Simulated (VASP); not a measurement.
Computed with r2SCAN meta-GGA, VASP's PBE PAW potentials (set 64) (plane waves; VASP).

VASP input:

### INCAR
```
! general
SYSTEM  = Ag
PREC    = Accurate
ENCUT   = 400
LREAL   = .FALSE.
LASPH   = .TRUE.

! electronic loop
EDIFF   = 1E-6
NELM    = 100
ALGO    = Normal
LMAXMIX = 4
LMIXTAU = .TRUE.

! smearing
ISMEAR  = 1
SIGMA   = 0.1

! functional
METAGGA = R2SCAN

! ions
IBRION  = 2
NSW     = 60
ISIF    = 3
EDIFFG  = -0.01

! output
LWAVE   = .FALSE.
LCHARG  = .FALSE.
```

File KPOINTS:
```
kpoints
0
gamma
 14 14 14
```

**POSCAR**
```
Ag
1
   -1.6556550000     1.6556550000     1.6556550000
    1.6556550000    -1.6556550000     1.6556550000
    1.6556550000     1.6556550000    -1.6556550000
Ag
1
Direct
  0.0000000000   0.0000000000   0.0000000000
```

POTCAR, in this order: Ag (PBE.64 set). Program: vasp_std.

The resulting files:

OSZICAR:
```
       N       E                     dE             d eps       ncg     rms          rms(c)
DAV:   1     0.151496821959E+02    0.15150E+02   -0.48787E+03  1984   0.891E+02
DAV:   2    -0.244828705812E+02   -0.39633E+02   -0.37616E+02  1950   0.185E+02
DAV:   3    -0.247920659342E+02   -0.30920E+00   -0.30901E+00  2115   0.199E+01
DAV:   4    -0.247929795583E+02   -0.91362E-03   -0.91361E-03  2028   0.102E+00
DAV:   5    -0.247929906681E+02   -0.11110E-04   -0.11110E-04  2091   0.103E-01    0.529E+00
DAV:   6    -0.211680486187E+02    0.36249E+01   -0.82170E+00  1879   0.323E+01    0.503E+00
DAV:   7    -0.213089600837E+02   -0.14091E+00   -0.54623E-01  1880   0.741E+00    0.238E+00
DAV:   8    -0.212864478709E+02    0.22512E-01   -0.34350E-02  1881   0.199E+00    0.135E-01
DAV:   9    -0.212993314083E+02   -0.12884E-01   -0.53287E-02  1909   0.191E+00    0.228E-01
DAV:  10    -0.213012884842E+02   -0.19571E-02   -0.21999E-03  1900   0.559E-01    0.103E-01
DAV:  11    -0.213086800160E+02   -0.73915E-02   -0.76095E-03  1904   0.738E-01    0.321E-02
DAV:  12    -0.213088301733E+02   -0.15016E-03   -0.53522E-04  1999   0.230E-01    0.278E-02
DAV:  13    -0.213088210849E+02    0.90884E-05   -0.18638E-05  1937   0.587E-02    0.236E-02
DAV:  14    -0.213088666716E+02   -0.45587E-04   -0.46131E-05  1931   0.586E-02    0.138E-02
DAV:  15    -0.213088702503E+02   -0.35787E-05   -0.28093E-05  1965   0.508E-02    0.199E-03
DAV:  16    -0.213088700652E+02    0.18505E-06   -0.28896E-07   961   0.620E-03
   1 F= -.21308870E+02 E0= -.21308973E+02  d E =-.213089E+02
       N       E                     dE             d eps       ncg     rms          rms(c)
DAV:   1    -0.218610231877E+02   -0.55215E+00   -0.99972E+00  1884   0.382E+01    0.478E+00
DAV:   2    -0.212955541046E+02    0.56547E+00   -0.31556E+00  1897   0.182E+01    0.118E+00
DAV:   3    -0.213092578096E+02   -0.13704E-01   -0.32994E-02  1933   0.164E+00    0.806E-01
DAV:   4    -0.213035843271E+02    0.56735E-02   -0.86498E-02  1903   0.242E+00    0.394E-01
DAV:   5    -0.213134836669E+02   -0.98993E-02   -0.29140E-02  1886   0.169E+00    0.859E-02
DAV:   6    -0.213140653179E+02   -0.58165E-03   -0.11898E-03  1921   0.396E-01    0.507E-02
DAV:   7    -0.213141206011E+02   -0.55283E-04   -0.19083E-04  1905   0.162E-01    0.226E-02
DAV:   8    -0.213141495691E+02   -0.28968E-04   -0.13584E-04  1936   0.117E-01    0.660E-03
DAV:   9    -0.213141771144E+02   -0.27545E-04   -0.13777E-05  1893   0.413E-02    0.160E-03
DAV:  10    -0.213141742510E+02    0.28634E-05   -0.39544E-07   986   0.678E-03    0.159E-03
DAV:  11    -0.213141751089E+02   -0.85790E-06   -0.26043E-07   947   0.458E-03
   2 F= -.21314175E+02 E0= -.21314162E+02  d E =-.530504E-02
       N       E                     dE             d eps       ncg     rms          rms(c)
DAV:   1    -0.213788960863E+02   -0.64722E-01   -0.12157E+00  1884   0.137E+01    0.165E+00
DAV:   2    -0.213124485493E+02    0.66448E-01   -0.29902E-01  1884   0.570E+00    0.483E-01
DAV:   3    -0.213162336047E+02   -0.37851E-02   -0.44417E-03  1919   0.675E-01    0.382E-01
DAV:   4    -0.213138833230E+02    0.23503E-02   -0.14945E-02  1911   0.106E+00    0.168E-01
DAV:   5    -0.213164908168E+02   -0.26075E-02   -0.59485E-03  1901   0.759E-01    0.188E-02
DAV:   6    -0.213165781025E+02   -0.87286E-04   -0.13934E-04  1919   0.126E-01    0.109E-02
DAV:   7    -0.213165600935E+02    0.18009E-04   -0.40006E-05  1902   0.770E-02    0.299E-03
DAV:   8    -0.213165858909E+02   -0.25797E-04   -0.13852E-05  1903   0.449E-02    0.103E-03
DAV:   9    -0.213165830112E+02    0.28797E-05   -0.31379E-07  1014   0.698E-03    0.363E-04
DAV:  10    -0.213165841599E+02   -0.11487E-05   -0.31004E-08   942   0.190E-03    0.339E-04
DAV:  11    -0.213165836500E+02    0.50991E-06   -0.38232E-08   939   0.213E-03
   3 F= -.21316584E+02 E0= -.21316686E+02  d E =-.771358E-02
```

**OUTCAR**
```
------------------------ aborting loop because EDIFF is reached ----------------------------------------
  FORCE on cell =-STRESS in cart. coord.  units (eV):
  Direction    XX          YY          ZZ          XY          YZ          ZX
  --------------------------------------------------------------------------------------
  Total        0.0032368      0.0032368      0.0032368     -0.0000000     -0.0000000      0.0000000
  in kB        0.2966591      0.2966591      0.2966591     -0.0000000     -0.0000000      0.0000000
  external PRESSURE =       0.2966591 kB  Pullay stress =       0.0000000 kB
  volume of cell :       17.48
      direct lattice vectors                 reciprocal lattice vectors
    -1.634944951  1.634944951  1.634944951     0.000000000  0.305820694  0.305820694
     1.634944951 -1.634944951  1.634944951     0.305820694  0.000000000  0.305820694
     1.634944951  1.634944951 -1.634944951     0.305820694  0.305820694  0.000000000
 POSITION                                       TOTAL-FORCE (eV/Angst)
 -----------------------------------------------------------------------------------
      0.00000      0.00000     -0.00000        -0.000000      0.000000     -0.000000
 -----------------------------------------------------------------------------------
    total drift:                                0.000000     -0.000000      0.000000
  FREE ENERGIE OF THE ION-ELECTRON SYSTEM (eV)
  ---------------------------------------------------
  free  energy   TOTEN  =       -21.3165836500 eV

  energy  without entropy=      -21.3168901120  energy(sigma->0) =      -21.31668580

 reached required accuracy - stopping structural energy minimisation
```
(Selected blocks of OUTCAR.)

### CONTCAR
```
Ag
   1.00000000000000
    -1.6349449508841551    1.6349449508841551    1.6349449508841551
     1.6349449508841551   -1.6349449508841551    1.6349449508841551
     1.6349449508841551    1.6349449508841551   -1.6349449508841551
  Ag
     1
Direct
     0.0000000000000000    0.0000000000000000    0.0000000000000000
```

**OUTCAR**
```
 val. band max:        8.0890195398   @ k =  -0.3571   0.4286   0.1429

 cond. band min:       8.1675474856   @ k =   0.5000   0.0000   0.0000


 Fermi energy:         8.1162176394

 k-point     1 :       0.0000    0.0000    0.0000
  band No.  band energies     occupation
      1       0.3362      2.00000
      2       2.9383      2.00000
      3       2.9383      2.00000
      4       2.9383      2.00000
      5       4.2409      2.00000
      6       4.2409      2.00000
      7      26.7208      0.00000
      8      26.7208      0.00000
      9      26.7208      0.00000

 k-point     2 :       0.0714    0.0000    0.0000
  band No.  band energies     occupation
      1       0.5066      2.00000
      2       2.8978      2.00000
      3       2.9459      2.00000
      4       3.0339      2.00000
      5       4.1972      2.00000
      6       4.2437      2.00000
      7      26.2403      0.00000
      8      26.6495      0.00000
      9      26.8257      0.00000

 k-point     3 :       0.1429    0.0000    0.0000
  band No.  band energies     occupation
      1       0.9794      2.00000
      2       2.7858      2.00000
      3       2.9832      2.00000
      4       3.3094      2.00000
      5       4.1045      2.00000
      6       4.2530      2.00000
      7      24.5383      0.00000
      8      26.1083      0.00000
      9      27.1097      0.00000

 k-point     4 :       0.2143    0.0000    0.0000
  band No.  band energies     occupation
      1       1.5510      2.00000
      2       2.6279      2.00000
      3       3.2061      2.00000
      4       3.7301      2.00000
      5       4.0433      2.00000
      6       4.2706      2.00000
      7      21.8572      0.00000
      8      24.9598      0.00000
      9      27.4921      0.00000

 k-point     5 :       0.2857    0.0000    0.0000
  band No.  band energies     occupation
      1       1.7756      2.00000
      2       2.4581      2.00000
      3       4.0381      2.00000
...
```

Energy and stress use the plane-wave basis of the starting cell.

The structure comes from a computed database's Ag entry (Im-3m); this is a hypothetical bcc form, as silver is fcc in nature. It is a metal: the "val. band max" and "cond. band min" are only the mesh's levels next to the Fermi energy, with no gap between them. This run relaxes it. Symmetry was kept, so distortions that lower it aren't found.
